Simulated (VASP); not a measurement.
# CsPbCl3 (cubic perovskite): computed properties

Computed with LDA (Ceperley-Alder, Perdew-Zunger), VASP's LDA PAW potentials (set 64) (plane waves; VASP).

For CsPbCl3, the space group is Pm-3m (221) and the cell is a = b = c = 5.5267 Å, α = β = γ = 90.00°. The volume per atom is 33.76 Å³/atom and the band gap (over mesh and band path) is 1.52 eV. The smallest direct gap (over mesh and band path) comes out as 1.52 eV. The band-edge character without spin-orbit coupling is direct, R to R and the band gap with spin-orbit coupling is 0.45 eV. The density is 4.39 g/cm³. The optical Γ-point spectrum comes out as 39i (×3), 37i (×3), 34 (×3), 157 (×3) cm⁻¹.

```
CsPbCl3
1.0
    5.52674     0.00000     0.00000
    0.00000     5.52674     0.00000
    0.00000     0.00000     5.52674
Cs Pb Cl
1 1 3
Cartesian
  0.00000   0.00000   0.00000
  2.76337   2.76337   2.76337
  2.76337   0.00000   2.76337
  0.00000   2.76337   2.76337
  2.76337   2.76337   0.00000
```

Unless said otherwise, spin-orbit coupling is left out, though it shifts the bands of the heavy elements here.

The compound is CsPbCl3 in the cubic perovskite structure, the ideal cubic form; the compound distorts at low or room temperature. It was relaxed first. Symmetry was kept, so distortions that lower it aren't found.
